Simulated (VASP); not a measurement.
Consider the following.

```xyz
3
Lattice="0.0000 2.7033 2.7033 2.7306 -0.0273 2.7306 2.7306 2.7306 -0.0273" Properties=species:S:1:pos:R:3 pbc="T T T"
Ce     0.0000     0.0000     0.0000
O      1.3653     1.3517     1.3517
O      4.0959     4.0550     4.0550
```

Calculation: PBE GGA, VASP's PBE PAW potentials (set 64) (plane waves; VASP). Settings: 600 eV cut-off, 6×6×6 Γ-centred mesh, Gaussian smearing of 0.050 eV, potentials Ce O.

Task: Give the stress tensor in GPa (positive for a compressed cell).

Result: 
```
0.21  0.00  0.00
0.00  0.27  1.01
0.00  1.01  0.27
```
The pressure is its mean diagonal, 0.25 GPa.

The compound is CeO2 in the fluorite structure. This cell was strained or had an atom moved on purpose. The run is not spin-polarised, so no magnetic state was tried.
